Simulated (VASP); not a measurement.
These are PBEsol GGA, VASP's PBE PAW potentials (set 64) (plane waves; VASP 6.6.1) values and carry that method's errors.

The input files of a VASP run:

**POSCAR**
```
FeCl4
9.202860
  0.4169296284  -0.5000000000   0.0000000000
  0.4169296284   0.5000000000   0.0000000000
  0.0000000000   0.0000000000   0.3799199379
Fe Cl
1 4
Cart
  0.4169296284   0.0000000000   0.1899599690
  0.4169296284  -0.2327400000   0.1899599690
  0.4169296284   0.2327400000   0.1899599690
  0.2364491309   0.0000000000   0.0000000000
  0.5974101259  -0.0000000000   0.0000000000
```

File KPOINTS:
```
Automatic mesh
0
Gamma
3 3 5
0 0 0
```

INCAR:
```
ENCUT = 300   ! plane-wave cut-off (eV)
LORBIT = 11
EDIFF = 1E-6
LCHARG = F
GGA = PS
SIGMA = 0.05
NELM = 100   ! most electronic steps
ISPIN = 2   ! spin-polarised
ISMEAR = -1   ! Fermi-Dirac
ALGO = Normal   ! blocked Davidson
LREAL = F   ! projection in real space or not
LWAVE = F
SYSTEM = FeCl4
ISIF = 2
PREC = Accurate
LMAXMIX = 4
LASPH = T
```

POTCAR, in this order: Fe Cl (PBE.64 set). Program: vasp_std. The INCAR's line for the spin-polarised start is left out here.

The resulting files:

File OUTCAR:
```
 ion  position               nearest neighbor table
   1  0.500  0.500  0.500-   2 2.14   3 2.14   4 2.41   5 2.41   4 2.41   5 2.41
   2  0.733  0.267  0.500-   1 2.14
   3  0.267  0.733  0.500-   1 2.14
   4  0.284  0.284  0.000-   1 2.41   1 2.41
   5  0.716  0.716  0.000-   1 2.41   1 2.41
  LATTYP: Found a base centered orthorhombic cell.
 ALAT       =     7.6738900000
 B/A-ratio  =     1.1992431479
 C/A-ratio  =     0.4556163823
 Subroutine PRICEL returns:
 Original cell was already a primitive cell.
 Subroutine GETGRP returns: Found  8 space group operations
The static configuration has the point symmetry D_2h.
The dynamic configuration has the point symmetry D_2h.
The overall configuration has the point symmetry D_2h.
 Subroutine INISYM returns: Found  8 space group operations
 Subroutine IBZKPT returns following result:
 Found     12 irreducible k-points:

 Following reciprocal coordinates:
            Coordinates               Weight
  0.000000  0.000000  0.000000      1.000000
  0.333333  0.000000  0.000000      4.000000
  0.333333  0.333333  0.000000      2.000000
 -0.333333  0.333333  0.000000      2.000000
  0.000000  0.000000  0.200000      2.000000
  0.333333  0.000000  0.200000      8.000000
  0.333333  0.333333  0.200000      4.000000
 -0.333333  0.333333  0.200000      4.000000
  0.000000  0.000000  0.400000      2.000000
  0.333333  0.000000  0.400000      8.000000
  0.333333  0.333333  0.400000      4.000000
 -0.333333  0.333333  0.400000      4.000000
   k-points           NKPTS =     12   k-points in BZ     NKDIM =     12   number of bands    NBANDS=     24
   number of dos      NEDOS =    301   number of ions     NIONS =      5
   total plane-waves  NPLWV =  25920
   dimension x,y,z NGX =    36 NGY =   36 NGZ =   20
   dimension x,y,z NGXF=    72 NGYF=   72 NGZF=   40
   ions per type =               1   4
...
```

File OSZICAR:
```
       N       E                     dE             d eps       ncg     rms          rms(c)
DAV:   1     0.239247030342E+03    0.23925E+03   -0.11669E+04  1152   0.885E+02
DAV:   2    -0.147169805625E+01   -0.24072E+03   -0.23141E+03  1408   0.249E+02
DAV:   3    -0.252068309358E+02   -0.23735E+02   -0.23324E+02  1504   0.892E+01
DAV:   4    -0.257598429811E+02   -0.55301E+00   -0.55251E+00  1584   0.181E+01
DAV:   5    -0.257792798850E+02   -0.19437E-01   -0.19434E-01  1592   0.278E+00    0.214E+01
DAV:   6    -0.376194933860E+02   -0.11840E+02   -0.48644E+01  1344   0.114E+02    0.625E+01
DAV:   7    -0.189410939933E+02    0.18678E+02   -0.26638E+01  1248   0.892E+01    0.768E+00
DAV:   8    -0.193644883978E+02   -0.42339E+00   -0.33481E+00  1512   0.103E+01    0.438E+00
DAV:   9    -0.193480633342E+02    0.16425E-01   -0.18652E-01  1792   0.716E+00    0.257E+00
DAV:  10    -0.193436080025E+02    0.44553E-02   -0.40769E-02  1504   0.137E+00    0.160E+00
DAV:  11    -0.193425405905E+02    0.10674E-02   -0.15920E-02  1584   0.232E+00    0.671E-01
DAV:  12    -0.193426829535E+02   -0.14236E-03   -0.33652E-03  1864   0.107E+00    0.331E-01
DAV:  13    -0.193426333710E+02    0.49583E-04   -0.99104E-04  1632   0.549E-01    0.174E-01
DAV:  14    -0.193426973716E+02   -0.64001E-04   -0.15388E-04  1592   0.104E-01    0.775E-02
DAV:  15    -0.193427211799E+02   -0.23808E-04   -0.36011E-05  1688   0.537E-02    0.423E-02
DAV:  16    -0.193427313619E+02   -0.10182E-04   -0.10008E-05  1512   0.259E-02    0.236E-02
DAV:  17    -0.193427366492E+02   -0.52873E-05   -0.36190E-06  1416   0.177E-02    0.112E-02
DAV:  18    -0.193427384941E+02   -0.18448E-05   -0.11058E-06  1168   0.124E-02    0.580E-03
DAV:  19    -0.193427390452E+02   -0.55114E-06   -0.64133E-07  1056   0.878E-03
   1 F= -.19342739E+02 E0= -.19337860E+02  d E =-.975750E-02  mag=     3.6131
```

OUTCAR:
```
------------------------ aborting loop because EDIFF is reached ----------------------------------------
  FORCE on cell =-STRESS in cart. coord.  units (eV):
  Direction    XX          YY          ZZ          XY          YZ          ZX
  --------------------------------------------------------------------------------------
  Total       -1.6820383     -1.6351462     -2.6026338      0.0000000      0.0000000      0.0000000
  in kB      -21.8284632    -21.2199268    -33.7753895      0.0000000      0.0000000      0.0000000
  external PRESSURE =     -25.6079265 kB  Pullay stress =       0.0000000 kB
  volume of cell :      123.46
      direct lattice vectors                 reciprocal lattice vectors
     3.836945000 -4.601430000  0.000000000     0.130312006 -0.108661873  0.000000000
     3.836945000  4.601430000  0.000000000     0.130312006  0.108661873  0.000000000
     0.000000000  0.000000000  3.496350000     0.000000000  0.000000000  0.286012556
 POSITION                                       TOTAL-FORCE (eV/Angst)
 -----------------------------------------------------------------------------------
      3.83695      0.00000      1.74818        -0.000000     -0.000000     -0.000000
      3.83695     -2.14187      1.74818        -0.000000      0.303916     -0.000000
      3.83695      2.14187      1.74818        -0.000000     -0.303916      0.000000
      2.17601      0.00000      0.00000         0.404943     -0.000000     -0.000000
      5.49788      0.00000      0.00000        -0.404943     -0.000000     -0.000000
 -----------------------------------------------------------------------------------
    total drift:                                0.000000     -0.000000      0.000000
  FREE ENERGIE OF THE ION-ELECTRON SYSTEM (eV)
  ---------------------------------------------------
  free  energy   TOTEN  =       -19.3427390452 eV

  energy  without entropy=      -19.3329815492  energy(sigma->0) =      -19.33786030

 total charge

# of ion       s       p       d       tot
------------------------------------------
    1        0.383   0.533   5.969   6.886
    2        1.604   3.425   0.000   5.029
    3        1.604   3.425   0.000   5.029
    4        1.602   3.425   0.000   5.027
    5        1.602   3.425   0.000   5.027
--------------------------------------------------
tot          6.795  14.233   5.969  26.997

 magnetization (x)

# of ion       s       p       d       tot
------------------------------------------
    1        0.014   0.018   2.840   2.871
    2        0.004   0.163   0.000   0.166
    3        0.004   0.163   0.000   0.166
    4        0.005   0.073   0.000   0.077
    5        0.005   0.073   0.000   0.077
--------------------------------------------------
tot          0.031   0.488   2.840   3.359
```
(Selected blocks of OUTCAR.)

At this cut-off the stress carries a Pulay error, which pulls relaxed volumes low. The run has a spin-polarised start. Other spin orders were not tried in this run.

The structure comes from a computed database's FeCl4 entry; how it stands against other phases isn't given here. The cell was not relaxed at this level. The k-mesh is coarse (spacing up to 0.36 per Å, 2π included), so the numbers may not be converged in it.
